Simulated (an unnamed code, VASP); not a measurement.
# ZrSe2 (1T-ZrSe2 4 layers, AA) in two plane-wave programs

Aim: how closely do two programs agree when they are given the same cell, functional and k mesh? The cell is taken from a series of runs on this material, whose earlier steps may have relaxed, scaled, displaced or heated it; both programs get it as it stands.

Method: plane waves, with VASP 6.6.1 beside it; PBE, spin-orbit coupling, in the unnamed code.

## (1) The structure

The cell holds 12 atoms: 8 Se and 4 Zr. Cell: a = 3.740 Å, b = 3.740 Å, c = 39.327 Å, α = 90.0°, β = 90.0°, γ = 120.0°. Vacuum lies along c.

As a file:

```cif
data_structure
_symmetry_space_group_name_H-M 'P 1'
_symmetry_Int_Tables_number 1
_cell_length_a 3.7402
_cell_length_b 3.7402
_cell_length_c 39.3270
_cell_angle_alpha 90.000
_cell_angle_beta 90.000
_cell_angle_gamma 120.000
_cell_volume 476.45
loop_
_atom_site_label
_atom_site_type_symbol
_atom_site_fract_x
_atom_site_fract_y
_atom_site_fract_z
_atom_site_occupancy
Se1 Se 0.66667 0.33333 0.22885 1
Se2 Se 0.33333 0.66667 0.31015 1
Se3 Se 0.66667 0.33333 0.38267 1
Se4 Se 0.33333 0.66667 0.46385 1
Se5 Se 0.66667 0.33333 0.53615 1
Se6 Se 0.33333 0.66667 0.61733 1
Se7 Se 0.66667 0.33333 0.68985 1
Se8 Se 0.33333 0.66667 0.77115 1
Zr9 Zr 0.00000 0.00000 0.26956 1
Zr10 Zr 0.00000 0.00000 0.42326 1
Zr11 Zr 0.00000 0.00000 0.57674 1
Zr12 Zr 0.00000 0.00000 0.73044 1
```

## (2) the unnamed code: single point, PBE, spin-orbit coupling

The unnamed code runs on its fully relativistic PAW (standard-fr) files.

A single point takes one fixed geometry, so differences don't come from the geometry; what else differs is listed under the comparison.

The input, input.yaml:

```yaml
crystal:
  lattice:
    - [3.7402117576, 0.0, 0.0]
    - [-1.8701058788, 3.2391183976, 0.0]
    - [0.0, 0.0, 39.327030444]
  atoms:
    - { symbol: Se, position: [0.6666666667, 0.3333333333, 0.228850231] }
    - { symbol: Zr, position: [0.0, 0.0, 0.269557145] }
    - { symbol: Se, position: [0.3333333333, 0.6666666667, 0.3101549345] }
    - { symbol: Se, position: [0.6666666667, 0.3333333333, 0.3826654896] }
    - { symbol: Zr, position: [0.0, 0.0, 0.4232639599] }
    - { symbol: Se, position: [0.3333333333, 0.6666666667, 0.4638548886] }
    - { symbol: Se, position: [0.6666666667, 0.3333333333, 0.5361451114] }
    - { symbol: Zr, position: [0.0, 0.0, 0.5767360401] }
    - { symbol: Se, position: [0.3333333333, 0.6666666667, 0.6173345104] }
    - { symbol: Se, position: [0.6666666667, 0.3333333333, 0.6898450655] }
    - { symbol: Zr, position: [0.0, 0.0, 0.730442855] }
    - { symbol: Se, position: [0.3333333333, 0.6666666667, 0.771149769] }
kpoints:
  mp_grid: { grid: [12, 12, 1] }
  band_path: { path: [[0, 0, 0], [0.12, 0, 0]], npoints: 24 }
hamiltonian:
  xc: pbe
  pseudopotentials: { kind: paw_fr }
magnetization:
  noncollinear: true
  spin_orbit: true
scf:
  occupations: { method: fermi_dirac, width: 0.02585 }
  convergence: { dr2_threshold: 1.0e-09 }
efield:
  axis: 3
  dipole_correction: true
  ramp_position: 0.97
  ramp_width: 0.06
  amplitude: 0
output:
  write_potential: true
  write_density: true
  volumetric_format: npy
```

Command:

```bash
$ dft run input.yaml --threads 4 --pin off --max-ram 12288MiB --backend cpu --events-out ev --progress --plain --runs-dir out
```

Numbers of over 12 decimals in the logs are rounded to 6 here.

Output:

```text
Engine: dft, x86_64-unknown-linux-gnu
Pseudopotentials: kind: paw_fr
Pseudopotential: Se, paw_fr, valence charge 16, recommended cutoff 420 eV (normal), Se.paw#standard-fr
Pseudopotential: Zr, paw_fr, valence charge 12, recommended cutoff 420 eV (normal), Zr.paw#standard-fr
Functional definition: PBE
  parameter kappa = 0.804
  parameter beta = 0.066725
  exchange = pbe_x(kappa = kappa, mu = beta*pi^2/3)
  correlation = pbe_c(beta = beta)
non-collinear run that drives no moment, with spin-orbit: no starting moment large enough to seed its density (crystal.atoms[].spin), no starting occupations that ask for one, no magnetisation constraint and no magnetic field, so the semilocal B_xc is pinned to zero
Crystal: 12 atoms, lattice volume = 476.447 Å³
Basis set: ecut = 420 eV, 9359 PW (Γ)
Bands: 212, of which v1, the nominal top of the filled ones, is band 176 counted from 1 (175 counted from 0)
Symmetry: 6 space group operations + 6 with time reversal
k-points: 19 of 144 (time reversal used)
Projection manifold: j_resolved (fully-relativistic pseudo-atomic orbitals)
Non-local potential: Se, projectors of the file, l = 0: 2, l = 1: 4, l = 2: 6, l = 3: 2
Non-local potential: Zr, projectors of the file, l = 0: 3, l = 1: 4, l = 2: 4, l = 3: 4
PAW form: soft (Blöchl's): semilocal exchange-correlation on the pseudo side does not see the compensation charge
PAW one-centre angular grid: Se, 590 points (default); XC on 96 Gauss nodes
PAW one-centre angular grid: Zr, 590 points (default); XC on 64 Gauss nodes
Initial density: superposition of atomic densities (neutral atoms: chi_scale 0, normalization atom)
Initial wavefunctions: pseudopotential atomic-orbital guess
Functional: x = pbe(κ = 0.804, μ = 0.219515), c = pbe(β = 0.066725)
SCF iter   1: F=—  HF=-60510.517757 eV  |F-HF|=—  |Δ(HF+E_count)|=         —  Δρ=3.00e-2  dr2=6.32e0  dr2_m=0.00e0 (ungated)  ethr=3.10e-3  |M|=0.00e0 ∫|m|=0.00e0 μB  |m|>n=0.0e0 m-floor=0.0e0 τ_xc=0.0e0  β_m=0.30  p=0.000 e·Å  D=1.53e-13 V/Å  ΔV_dip=-0.00 eV  dr2_dipole=7.38e-8  V_vac-E_F(+/−)=6.53/6.53 eV  ⟨swp⟩=6.2  Hψ=18295  notcnv=0  defer=70
efield: sawtooth ramp at fractional position 0.9700 (set: `efield.ramp_position`, or a place that a band, a saddle search or an elastic batch's reference lends), width 0.0600; the density the first Hamiltonian is built on has a dipole p = 0.000 e·Å; the dipole correction subtracts the counter field D = 1.53e-13 V/Å, which shifts the + side's vacuum level by -0.00 eV against the − side's; the planar-averaged density in the ramp window peaks in size at 3.9e-6 e/Å³
preconditioner: auto → Resta (q_TF=auto, 2.311 Å⁻¹)  ε∞=3.7  [insulator: Δε(μ)=0.579 eV  Ē_g=8.228 eV  σ=0.026 eV  W_gap=1.00  n_scr=118 (ndim 8)  ℏωp=13.6 eV  f_vac=0.381  D(μ)=0.00/eV (n_scr^D=0)  ε∞_Penn≈3.7  vacuum switching on, ρ_ref=4.9e-3 e/Å³]
spin=Noncollinear: Resta preconditioning applied to the charge; magnetization (m_x, m_y, m_z) channels mix plain (no charge-response kernel on spin).
SCF iter   2: F=—  HF=-60509.368765 eV  |F-HF|=—  |Δ(HF+E_count)|=    1.15e0  Δρ=1.91e-2  dr2=2.40e0  dr2_m=0.00e0 (ungated)  ethr=3.10e-3  |M|=0.00e0 ∫|m|=0.00e0 μB  |m|>n=0.0e0 m-floor=0.0e0 τ_xc=0.0e0  β_m=0.50  p=0.000 e·Å  D=2.05e-5 V/Å  ΔV_dip=-0.00 eV  dr2_dipole=7.28e-8  V_vac-E_F(+/−)=6.33/6.33 eV  ⟨swp⟩=2.0  Hψ=4858  notcnv=0  defer=462
SCF iter   3: F=—  HF=-60508.802045 eV  |F-HF|=—  |Δ(HF+E_count)|=   5.67e-1  Δρ=6.29e-3  dr2=1.77e-1  dr2_m=0.00e0 (ungated)  ethr=1.36e-3  |M|=0.00e0 ∫|m|=0.00e0 μB  |m|>n=0.0e0 m-floor=0.0e0 τ_xc=0.0e0  β_m=0.58  p=-0.000 e·Å  D=-5.79e-5 V/Å  ΔV_dip=0.00 eV  dr2_dipole=3.72e-6  V_vac-E_F(+/−)=5.74/5.73 eV  ⟨swp⟩=2.0  Hψ=5004  notcnv=0  defer=462
SCF iter   4: F=—  HF=-60508.801340 eV  |F-HF|=—  |Δ(HF+E_count)|=   7.05e-4  Δρ=2.01e-3  dr2=2.13e-2  dr2_m=0.00e0 (ungated)  ethr=1.00e-4  |M|=0.00e0 ∫|m|=0.00e0 μB  |m|>n=0.0e0 m-floor=0.0e0 τ_xc=0.0e0  β_m=0.76  p=0.001 e·Å  D=2.75e-4 V/Å  ΔV_dip=-0.01 eV  dr2_dipole=9.13e-5  V_vac-E_F(+/−)=5.52/5.53 eV  ⟨swp⟩=2.3  Hψ=5083  notcnv=0  defer=462
SCF iter   5: F=—  HF=-60508.811552 eV  |F-HF|=—  |Δ(HF+E_count)|=   1.02e-2  Δρ=8.95e-4  dr2=6.66e-2  dr2_m=0.00e0 (ungated)  ethr=1.21e-5  |M|=0.00e0 ∫|m|=0.00e0 μB  |m|>n=0.0e0 m-floor=0.0e0 τ_xc=0.0e0  β_m=0.55  p=-0.006 e·Å  D=-2.28e-3 V/Å  ΔV_dip=0.09 eV  dr2_dipole=6.33e-3  V_vac-E_F(+/−)=5.32/5.23 eV  ⟨swp⟩=2.8  Hψ=5374  notcnv=0  defer=466  recentre
SCF iter   6: F=—  HF=-60508.807314 eV  |F-HF|=—  |Δ(HF+E_count)|=   4.24e-3  Δρ=3.66e-4  dr2=4.12e-3  dr2_m=0.00e0 (ungated)  ethr=1.21e-5  |M|=0.00e0 ∫|m|=0.00e0 μB  |m|>n=0.0e0 m-floor=0.0e0 τ_xc=0.0e0  β_m=0.56  p=0.005 e·Å  D=1.87e-3 V/Å  ΔV_dip=-0.07 eV  dr2_dipole=3.20e-3  V_vac-E_F(+/−)=5.32/5.40 eV  ⟨swp⟩=2.6  Hψ=4747  notcnv=0  defer=450
[...]
E_aug_tail   = -0.004643  (compensation charges beyond the density's cutoff)
  E_efield     = 0.000000  (sawtooth field / dipole correction)
  E_vefield    = 0.000000  (∫n·V_field dr)
  E_ewald      = 99070.622977
  E_smearing   = -0.001258  (= −TS)
  E_closure    = 0.000000  (closes the sum)
  Σ components = -60508.807708   (vs F -60508.807708, Δ=0.00e0)
--- Band table (eV; the first three rows and the last of 19) ---
  k-point 0: bands = [... 172 lower, 3.8876, 3.8876, 3.9339, 3.9339, 4.8047, 4.8047, 4.8096, 4.8096, ... 32 higher]
  k-point 1: bands = [... 172 lower, 3.5410, 3.5410, 3.6991, 3.6991, 4.8678, 4.8678, 4.8843, 4.8843, ... 32 higher]
  k-point 2: bands = [... 172 lower, 3.2343, 3.2343, 3.4983, 3.4983, 4.7220, 4.7220, 4.7490, 4.7490, ... 32 higher]
  k-point 18: bands = [... 172 lower, 1.7638, 1.7638, 1.9330, 1.9330, 5.6241, 5.6241, 5.6458, 5.6458, ... 32 higher]
```

It took 6 min on 4 threads of Intel Xeon Platinum 8375C at 2.90GHz (Ice Lake), shared host; peak memory 8 GiB.

In the SCF lines HF is the Harris–Foulkes energy and dr2 the Hartree energy of the density residual, in eV; the loop may stop once dr2 is under the threshold and the program's other checks hold. Hψ counts applications of the Hamiltonian.

(Part 1 of 2 ends here.)

[Lines on the potential files, build, host, timing and source positions are cut from VASP's logs without a mark.]

[Logs are printed without paths, hosts, clocks, repeated set-up lines and the standing remarks that a program may print on its own settings, such as how far it seeks lower states.]

[Hosts, paths, dates, database ids (printed as entryN), source tags and the programs' standing remarks are cut or masked in the printed files.]

[VASP runs that did not converge can be left out without a line of their own.]
